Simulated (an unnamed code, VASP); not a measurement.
## Mg (Mg(0001) film of 2 layers) in two plane-wave programs

Aim: how closely do two programs agree when they are given the same cell, functional and k mesh? Of the first pair: The structure shown is the start of the unnamed-code relaxation below; VASP solves that cell, so the two are compared at the walk's first step.

Main program and level: unnamed code; plane waves, with VASP 6.6.1 beside it; PBEsol.

### 1. Starting point

The cell holds 2 atoms: 2 Mg. Cell: a = 3.204 Å, b = 3.204 Å, c = 29.032 Å, α = 90.0°, β = 90.0°, γ = 120.0°. It derives from Mg. Vacuum lies along c. The height across the vacuum is the one that the program set for its solve, not the one typed.

Structure file:

```cif
data_structure
_symmetry_space_group_name_H-M 'P 1'
_symmetry_Int_Tables_number 1
_cell_length_a 3.2041
_cell_length_b 3.2041
_cell_length_c 29.0323
_cell_angle_alpha 90.000
_cell_angle_beta 90.000
_cell_angle_gamma 120.000
_cell_volume 258.12
loop_
_atom_site_label
_atom_site_type_symbol
_atom_site_fract_x
_atom_site_fract_y
_atom_site_fract_z
_atom_site_occupancy
Mg1 Mg 0.33333 0.66667 0.18944 1
Mg2 Mg 0.66667 0.33333 0.27956 1
```

### 2. The unnamed code: relaxation, PBEsol

The unnamed code runs on its default PAW (the set named soft_2) files.

The two programs are compared at the cell with which this relaxation starts, whose forces are those of its first step.

The input, input.yaml:

```yaml
crystal:
  lattice:
    - [3.2041, 0.0, 0.0]
    - [-1.60205, 2.77483, 0.0]
    - [0.0, 0.0, 13.61613]
  atoms:
    - { symbol: Mg, position: [0.33333333, 0.66666667, 0.40393258] }
    - { symbol: Mg, position: [0.66666667, 0.33333333, 0.59606742] }
  periodic: [true, true, false]
kpoints:
  mp_grid: { grid: [12, 12, 1] }
hamiltonian:
  xc: pbesol
scf:
  occupations: { method: gaussian, width: 0.1 }
output:
  forces: true
  stress: true
  eigenvalues: true
  write_density: true
  write_potential: true
  elf: true
  volumetric_format: npy
relax:
  adjacent_minimum: "off"
  f_tol: 0.005
  max_steps: 80
  cell: { stress_2d_tol: 0.02 }
```

On the command line:

```bash
> dft run input.yaml --threads 4 --pin off --max-ram 16384MiB --backend cpu --events-out ev --progress --plain --runs-dir out
```

Numbers of over 12 decimals in the logs are rounded to 6 here.

Output:

```text
Warning: crystal.periodic: the lattice vector that does not repeat stood 0.000° off the slab's normal, 13.616 Å along it as the deck builds it. The run solves the slab on a vector along the normal, 29.032 Å long, with every atom where it was (on the deck's vector they left 11.00 Å outside them, and the widest stretch free of ions among them is 2.62 Å). A fractional position that the run reports is one of the run's ce [...]
crystal.periodic: the lattice vector that does not repeat stood 0.000° off the slab's normal, 13.616 Å along it as the deck builds it. The run solves the slab on a vector along the normal, 29.032 Å long, with every atom where it was (on the deck's vector they left 11.00 Å outside them, and the widest stretch free of ions among them is 2.62 Å). A fractional position that the run reports is one of the run's cell, which [...]
Engine: dft, aarch64-unknown-linux-gnu
Pseudopotentials: kind: paw
Pseudopotential: Mg, paw, valence charge 10, recommended cutoff 420 eV (normal), Mg.paw
Functional definition: PBEsol
  exchange = pbesol_x
  correlation = pbesol_c
Crystal: 2 atoms, lattice volume = 258.121 Å³
Basis set: ecut = 420 eV, 5113 PW (Γ), exchange–correlation on 48×48×400 points (8 copies of the dense FFT grid, shifted against one another)
Bands: 14, of which v1, the nominal top of the filled ones, is band 10 counted from 1 (9 counted from 0)
Symmetry: 12 space group operations
Space group: P-3m1 (ITA 164), of the structure as read, at distance tolerance 6.4e-5 Å
k-points: 19 of 144
Non-local potential: Mg, projectors of the file, l = 0: 3, l = 1: 2, l = 2: 1
PAW form: soft (Blöchl's): semilocal exchange-correlation on the pseudo side does not see the compensation charge
PAW frozen core: Mg, regenerated for the run's functional, and the local potential with it (the file was generated under x = pbe(κ = 0.804, μ = 0.219515), c = pbe(β = 0.066725))
PAW one-centre angular grid: Mg, 110 points (default); XC on 64 Gauss nodes
Initial density: superposition of atomic densities (neutral atoms: chi_scale 0, normalization atom), corrected by the library's trained network
Initial wavefunctions: pseudopotential atomic-orbital guess
Functional: x = pbesol(κ = 0.804, μ = 0.123457), c = pbesol(β = 0.046)
SCF iter   1: F=—  HF=-3823.381904 eV  |F-HF|=—  |Δ(HF+E_count)|=         —  Δρ=9.34e-4  dr2=5.24e-3  ethr=1.77e-3  ⟨swp⟩=9.8  Hψ=2097  notcnv=0
preconditioner: auto → LDOS  [insulator: Δε(μ)=0.220 eV  Ē_g=5.366 eV  σ=0.100 eV  W_gap=0.77  n_scr=16 (ndim 8)  ℏωp=4.6 eV  f_vac=0.735  D(μ)=0.88/eV (n_scr^D=6)  ε∞_Penn≈1.7  β→1.0]
SCF iter   2: F=—  HF=-3823.381770 eV  |F-HF|=—  |Δ(HF+E_count)|=   1.35e-4  Δρ=5.77e-4  dr2=3.09e-3  ethr=2.62e-5  ⟨swp⟩=2.5  Hψ=679  notcnv=0
SCF iter   3: F=—  HF=-3823.380945 eV  |F-HF|=—  |Δ(HF+E_count)|=   8.25e-4  Δρ=1.24e-4  dr2=1.11e-4  ethr=1.54e-5  ⟨swp⟩=2.8  Hψ=464  notcnv=0
[...]
SCF iter   2: F=—  HF=-3823.431447 eV  |F-HF|=—  |Δ(HF+E_count)|=   1.28e-3  Δρ=3.42e-4  dr2=9.60e-4  ethr=3.16e-5  ⟨swp⟩=1.9  Hψ=336  notcnv=0
SCF iter   3: F=—  HF=-3823.431349 eV  |F-HF|=—  |Δ(HF+E_count)|=   9.71e-5  Δρ=6.73e-5  dr2=3.32e-5  ethr=4.80e-6  ⟨swp⟩=2.3  Hψ=345  notcnv=0
SCF iter   4: F=—  HF=-3823.431354 eV  |F-HF|=—  |Δ(HF+E_count)|=   4.87e-6  Δρ=1.06e-5  dr2=3.71e-7  ethr=1.66e-7  ⟨swp⟩=2.9  Hψ=353  notcnv=0
SCF iter   5: F=—  HF=-3823.431330 eV  |F-HF|=—  |Δ(HF+E_count)|=   2.38e-5  Δρ=1.49e-6  dr2=1.99e-8  ethr=1.85e-9  ⟨swp⟩=3.1  Hψ=457  notcnv=0
SCF iter   6: F=—  HF=-3823.431330 eV  |F-HF|=—  |Δ(HF+E_count)|=   1.05e-8  Δρ=3.00e-7  dr2=4.36e-10  ethr=9.93e-11  ⟨swp⟩=2.1  Hψ=376  notcnv=0
SCF iter   7: F=—  HF=-3823.431330 eV  |F-HF|=—  |Δ(HF+E_count)|=  7.12e-10  Δρ=1.08e-7  dr2=2.16e-11  ethr=2.18e-12  ⟨swp⟩=2.8  Hψ=480  notcnv=0
SCF iter   8: F=-3823.431330 eV  HF=-3823.431330 eV  |F-HF|=5.41e-11  |Δ(HF+E_count)|=  2.36e-11  Δρ=2.17e-8  dr2=1.10e-12  ethr=1.00e-12  ⟨swp⟩=10.0  Hψ=1593  notcnv=0
SCF 4 converged in 8 iterations: F = -3823.431330 eV  dr2 = 1.10e-12
relax step   4: F+E_penalty+E_count = -3823.43133048 eV  Δ(F+E_penalty+E_count) = -1.250e-2 eV  max|allowed force component| = 5.633e-4 eV/Å  Δτ_max = 0.0020 Å  P = -0.244 N/m  Ω = 240.729 Å³  energy of the carried Pulay correction = +3.937e-5 eV  fix = [c, alpha, beta]  reactions: c -0.000 N/m  (8 SCF iters, accepted)
[...]
relax step   5: F+E_penalty+E_count = -3823.43176846 eV  Δ(F+E_penalty+E_count) = -4.380e-4 eV  max|allowed force component| = 9.925e-4 eV/Å  Δτ_max = 0.0009 Å  P = +0.065 N/m  Ω = 238.511 Å³  energy of the carried Pulay correction = +4.459e-5 eV  fix = [c, alpha, beta]  reactions: c +0.000 N/m  (4 SCF iters, dr2 threshold 9.38e-8 eV, accepted)
[...]
relax step   6: F+E_penalty+E_count = -3823.43179951 eV  Δ(F+E_penalty+E_count) = -3.105e-5 eV  max|allowed force component| = 5.753e-4 eV/Å  Δτ_max = 0.0007 Å  P = -0.001 N/m  Ω = 238.974 Å³  energy of the carried Pulay correction = +4.349e-5 eV  fix = [c, alpha, beta]  reactions: c -0.000 N/m  (4 SCF iters, dr2 threshold 6.56e-9 eV, accepted)
[...]
relax step   7: F+E_penalty+E_count = -3823.43174155 eV  Δ(F+E_penalty+E_count) = +5.797e-5 eV  max|allowed force component| = 5.830e-4 eV/Å  Δτ_max = 0.0000 Å  P = +0.000 N/m  Ω = 238.974 Å³  fix = [c, alpha, beta]  reactions: c +0.000 N/m  stress off target by 2.25e-4 N/m on what of the cell is left free  SCF on the basis re-selected at this cell (its energy is not comparable with the rows above)  (6 SCF iters)
basis re-selected at this cell: Δ(F+E_penalty+E_count) = +5.797e-5 eV, ΔP = +0.001 N/m vs the last step (what re-selecting the basis moved, of the pressure what is left beyond the Pulay correction that the steps carried, after the strain that the cell walked since its last selection, with what the two solves' SCF thresholds leave and, on support functions, any second-order correction that the steps lacked; it is no m [...]
SCF converged after 6 iterations
Free energy (F): -3823.431742 eV
Harris-Foulkes:  -3823.431742 eV  (|F-HF|=1.64e-11)
Internal energy: -3823.426220 eV  (E = F + TS)
E sigma→0 (E₀):  -3823.428981 eV
Entropy (-TS):   -0.005521 eV (-2.761 meV/atom)
Fermi energy:    -3.799218 eV
--- Per-component energies (eV) ---
  E_band       = -898.910386
  E_kinetic    = 149.019890
  E_local      = -28060.603639  (includes V_loc(G=0)·N_el)
  E_nonlocal   = 193.047100
  E_hartree    = 13472.721666
  E_xc         = -55.325032
  E_vxc        = -71.717150  (∫ρ·V_xc dr)
  E_paw        = -562.709570  (= ΣΔE_a)
  E_vpaw       = -54.099935  (= ΣTr[D̂ρ^β])
  E_aug_tail   = -0.000004  (compensation charges beyond the density's cutoff)
  E_ewald      = 11040.305644
  E_core_change = 0.117725  (= ΣΔE_core)
  E_smearing   = -0.005521  (= −TS)
  E_closure    = -0.000000  (closes the sum)
  Σ components = -3823.431742   (vs F -3823.431742, Δ=0.00e0)
--- Forces (eV/Å), atoms counted from 1 ---
  atom   1  Mg    -0.00000000     0.00000000    -0.00058302
  atom   2  Mg    -0.00000000    -0.00000000     0.00058302
  max |Σ_I F_I| component: 9.25e-18 eV/Å
--- 2D stress c σ (N/m, compression-positive) ---
        0.000225      -0.000000       0.000000
       -0.000000       0.000225       0.000000
        0.000000       0.000000       0.000000
  P = ½ c Tr σ = 0.0002 N/m
--- Band table (eV; the first three rows and the last of 19) ---
  k-point 0: bands = [... 6 lower, -46.3335, -46.3335, -9.9902, -7.6868, -4.6448, -1.6762 (-1.6763°), -0.3202, 0.2352]
  k-point 1: bands = [... 6 lower, -46.3359, -46.3340, -9.8436, -7.5411, -4.5068, -1.5350 (-1.5351°), -0.1755, 0.3798]
  k-point 2: bands = [... 6 lower, -46.3377, -46.3355, -9.4055, -7.1060, -4.0926, -1.1157 (-1.1158°), 0.2575, 0.8118]
  k-point 18: bands = [... 6 lower, -46.3592, -46.3577, -3.4522, -3.2506, -3.2506, -1.4441, -0.2482, -0.2482]
  ° read free of the cell's end (the report's vacuum.weakly_bound_levels)
--- Relaxed structure (6 steps of the walk, 5 accepted, 1 SCFs on fresh bases) ---
  F+E_penalty+E_count = -3823.43174155 eV   max|allowed force component| = 5.830e-4 eV/Å   (the final SCF, on the basis selected at the relaxed cell)
  cell:  # Å, volume = 238.9742 Å³
    - [3.082973, 0.0, 0]
    - [-1.541486, 2.669933, 0]
    - [0, 0, 29.032266]
  atoms:
    - { symbol: Mg, position: [0.333333, 0.666667, 0.188360] }
    - { symbol: Mg, position: [0.666667, 0.333333, 0.280640] }
```

It took 8.4 s on 4 threads of Arm Neoverse V1, shared host; peak memory 0.49 GiB.

### 3. VASP: single point, PBEsol, start cell, pair 1

The same cell, functional, mesh and smearing now go to VASP, with its own data sets.

Lines of VASP's logs that name or quote its potential files are left out.

The input, INCAR:

```
SYSTEM = Mg
PREC = Accurate
ENCUT = 520
EDIFF = 1E-06
NELM = 120
ISMEAR = 0
SIGMA = 0.1
LREAL = .FALSE.
ALGO = Normal
GGA = PS
NBANDS = 8
LORBIT = 11
LWAVE = .FALSE.
LCHARG = .FALSE.
ISIF = 2
LDIPOL = .TRUE.
IDIPOL = 3
DIPOL = 0.5 0.5 0.234
LVHAR = .TRUE.
LASPH = .TRUE.
GGA_COMPAT = .FALSE.
NELMDL = -8
KPAR = 2
```

The input, POSCAR:

```
Mg
1.0
    3.2040990000      0.0000000000      0.0000000000
   -1.6020490000      2.7748310000      0.0000000000
    0.0000000000      0.0000000000     29.0322660000
Mg
2
Direct
    0.3333331692      0.6666665465      0.1894443582
    0.6666665187      0.3333334535      0.2795555469
```

The input, KPOINTS:

```
Automatic mesh
0
Gamma
12 12 1
0 0 0
```

PAW data sets: Mg (PBE family, release 64).

On the command line:

```bash
> mpirun -np 2 vasp_std
```

Output:

```text
[banner, memory and clock lines left out]
running    2 mpi-ranks, on    1 nodes
 distrk:  each k-point on    1 cores,    2 groups
 distr:  one band on    1 cores,    1 groups

 POSCAR found type information on POSCAR Mg
 POSCAR found :  1 types and       2 ions
|                                                                             |
|               ----> ADVICE to this user running VASP <----                  |
|                                                                             |
|     You enforced a specific xc type in the INCAR file but a different       |
|     [... a line on the potential file left out ...]
|     I HOPE YOU KNOW WHAT YOU ARE DOING!                                     |
|                                                                             |

 LDA part: xc-table for (Slater+PW92), standard interpolation
 POSCAR, INCAR and KPOINTS ok, starting setup
 FFT: planning ... GRIDC
 FFT: planning ... GRID_SOFT
 FFT: planning ... GRID
 WAVECAR not read
 entering main loop
       N       E                     dE             d eps       ncg     rms          rms(c)
DAV:   1     0.492895103095E+01    0.49290E+01   -0.11607E+03   304   0.300E+02
DAV:   2    -0.275979546447E+01   -0.76887E+01   -0.70519E+01   464   0.292E+01
DAV:   3    -0.282358508291E+01   -0.63790E-01   -0.63600E-01   400   0.448E+00
DAV:   4    -0.282433690990E+01   -0.75183E-03   -0.75176E-03   512   0.462E-01
DAV:   5    -0.282434175027E+01   -0.48404E-05   -0.48403E-05   424   0.351E-02
DAV:   6    -0.282434199233E+01   -0.24206E-06   -0.24184E-06   504   0.567E-03
DAV:   7    -0.282434199540E+01   -0.30774E-08   -0.31516E-08   488   0.614E-04
DAV:   8    -0.282434199526E+01    0.14305E-09   -0.56717E-10   432   0.791E-05    0.125E+00
DAV:   9    -0.273827903717E+01    0.86063E-01   -0.22134E-01   392   0.938E-01    0.685E-01
DAV:  10    -0.272220663599E+01    0.16072E-01   -0.59625E-02   408   0.614E-01    0.244E-01
DAV:  11    -0.272121210393E+01    0.99453E-03   -0.43455E-03   424   0.307E-01    0.489E-02
DAV:  12    -0.272148548098E+01   -0.27338E-03   -0.24646E-03   320   0.115E-01    0.188E-02
DAV:  13    -0.272145506332E+01    0.30418E-04   -0.28052E-04   416   0.493E-02    0.108E-02
DAV:  14    -0.272148838676E+01   -0.33323E-04   -0.47804E-04   432   0.447E-02    0.836E-03
DAV:  15    -0.272152455500E+01   -0.36168E-04   -0.30273E-05   320   0.179E-02    0.289E-03
DAV:  16    -0.272154038900E+01   -0.15834E-04   -0.65371E-06   392   0.684E-03    0.154E-03
DAV:  17    -0.272155934137E+01   -0.18952E-04   -0.40295E-06   328   0.553E-03    0.561E-04
DAV:  18    -0.272156592137E+01   -0.65800E-05   -0.18369E-06   392   0.288E-03    0.961E-04
DAV:  19    -0.272157178748E+01   -0.58661E-05   -0.22209E-06   416   0.316E-03    0.268E-04
DAV:  20    -0.272157503767E+01   -0.32502E-05   -0.10591E-07   376   0.852E-04    0.328E-04
DAV:  21    -0.272157540391E+01   -0.36625E-06   -0.14804E-07   376   0.790E-04
   1 F= -.27215754E+01 E0= -.27193125E+01  d E =-.452590E-02
```

From OUTCAR (step 3):

```text
ion  position               nearest neighbor table
   1  0.333  0.667  0.189-   2 3.20   2 3.20   2 3.20
   2  0.667  0.333  0.280-   1 3.20   1 3.20   1 3.20

  LATTYP: Found a hexagonal cell.
 ALAT       =     3.2040990000
 C/A-ratio  =     9.0609765803

 Subroutine GETGRP returns: Found 12 space group operations
 (whereof  6 operations were pure point group operations)

The static configuration has the point symmetry C_3v.
 The point group associated with its full space group is D_3d.

 Found     19 irreducible k-points:

   k-points           NKPTS =     19   k-points in BZ     NKDIM =     19   number of bands    NBANDS=      8

   dimension x,y,z NGX =    24 NGY =   24 NGZ =  216
   dimension x,y,z NGXF=    48 NGYF=   48 NGZF=  432

   ENCUT  =  520.0 eV  38.22 Ry    6.18 a.u.   5.96  5.96 53.98*2*pi/ulx,y,z

   NELECT =       4.0000    total number of electrons

 k-points in reciprocal lattice and weights: Automatic mesh
   0.00000000  0.00000000  0.00000000       0.007
   0.08333333  0.00000000  0.00000000       0.042
   0.16666667  0.00000000  0.00000000       0.042
   0.25000000  0.00000000  0.00000000       0.042
   0.33333333  0.00000000  0.00000000       0.042
   0.41666667  0.00000000  0.00000000       0.042
   0.50000000  0.00000000  0.00000000       0.021
   0.08333333  0.08333333  0.00000000       0.042
   0.16666667  0.08333333  0.00000000       0.083
[...]
0.33333333  0.25000000  0.00000000       0.083
   0.33333333  0.33333333  0.00000000       0.014

 dipolmoment           0.000000      0.000000      0.000002 electrons x Angstroem

 average (electrostatic) potential at core
       1 -44.3479       2 -44.3479

 E-fermi :  -2.6171

 k-point     1 :       0.0000    0.0000    0.0000
  band No.  band energies     occupation
      1      -8.6561      2.00000
      2      -6.2427      2.00000
      3      -3.2658      2.00000
      4      -0.3377      0.00000
      5       0.8952      0.00000
      6       1.3315      0.00000
      7       1.3580      0.00000
      8       2.1637      0.00000

 k-point     2 :       0.0833    0.0000    0.0000
  band No.  band energies     occupation
      1      -8.5207      2.00000
      2      -6.1079      2.00000
      3      -3.1375      2.00000
      4      -0.2069      0.00000
      5       1.0295      0.00000
      6       1.4666      0.00000
      7       1.4924      0.00000
      8       2.2968      0.00000

 k-point     3 :       0.1667    0.0000    0.0000
  band No.  band energies     occupation
      1      -8.1158      2.00000
      2      -5.7051      2.00000
      3      -2.7527      1.94495
      4       0.1805      0.00000
      5       1.4315      0.00000
      6       1.8715      0.00000
      7       1.8936      0.00000
      8       2.6903      0.00000

  Total       -1.2266820     -1.2266818      0.2028387     -0.0000002      0.0000000     -0.0000000
  in kB       -7.6141103     -7.6141096      1.2590357     -0.0000014      0.0000000     -0.0000000
  external PRESSURE =      -4.6563947 kB  Pullay stress =       0.0000000 kB

  energy-cutoff  :      520.00
  volume of cell :      258.12
      direct lattice vectors                 reciprocal lattice vectors
     3.204099000  0.000000000  0.000000000     0.312100219  0.180191098  0.000000000
    -1.602049000  2.774831000  0.000000000     0.000000000  0.360382308  0.000000000
     0.000000000  0.000000000 29.032266000     0.000000000  0.000000000  0.034444435

 POSITION                                       TOTAL-FORCE (eV/Angst)
 -----------------------------------------------------------------------------------
     -0.00000      1.84989      5.50000        -0.000000     -0.000000     -0.077830
      1.60205      0.92494      8.11613         0.000000      0.000000      0.077830
 -----------------------------------------------------------------------------------
    total drift:                               -0.000009      0.000000      0.000012

  FREE ENERGIE OF THE ION-ELECTRON SYSTEM (eV)
  ---------------------------------------------------
  free  energy   TOTEN  =        -2.7215754039 eV

  energy  without entropy=       -2.7170495067  energy(sigma->0) =       -2.71931246

 vacuum level on the upper side and lower side of the slab         1.207         1.207

 total charge
# of ion       s       p       d       tot
------------------------------------------
    1        0.216   0.109   0.007   0.332
    2        0.216   0.109   0.007   0.332
--------------------------------------------------
tot          0.432   0.217   0.015   0.664

[... 3 further parts left out ...]
```

The PAW data sets were made with PBE, which is usual practice but a small mismatch for other functionals.

### 4. Comparison

Known differences besides the potentials themselves: the unnamed code cuts the interaction across the vacuum, VASP repeats the sheet with a dipole correction (LDIPOL); the data sets hold 20 valence electrons in the unnamed code (on its default PAW (the set named soft_2) files) and 4 in VASP; the cutoff is 420 eV in the unnamed code and 520 eV in VASP; the unnamed code makes its cores anew for this functional, VASP keeps those of its PBE data sets. Total energies have different zeros and are not compared.

Forces (eV/Å; atoms numbered as in POSCAR):

| atom | unnamed code x, y, z | VASP x, y, z |
| --- | --- | --- |
| Mg1 | 0.000, 0.000, -0.082 | 0.000, 0.000, -0.078 |
| Mg2 | 0.000, 0.000, 0.082 | 0.000, 0.000, 0.078 |

The forces differ by 2.2 meV/Å r.m.s., which is 5.0 % of the r.m.s. force of 0.045 eV/Å (both taken over all components). Where the cell holds vacuum, a pressure given here is an average over it and none of the material.

### 5. The unnamed code: relaxation, PBEsol

This run makes the geometry at which the two programs are then compared.

The structure compared here is the end of the unnamed-code relaxation.

This is the run of step 2 again, met here at its other cell.

(Part 1 of 2 ends here.)

[Lines on the potential files, build, host, timing and source positions are cut from VASP's logs without a mark.]

[Logs are printed without paths, hosts, clocks, repeated set-up lines and the standing remarks that a program may print on its own settings, such as how far it seeks lower states.]

[Hosts, paths, dates, database ids (printed as entryN), source tags and the programs' standing remarks are cut or masked in the printed files.]

[VASP runs that did not converge can be left out without a line of their own.]
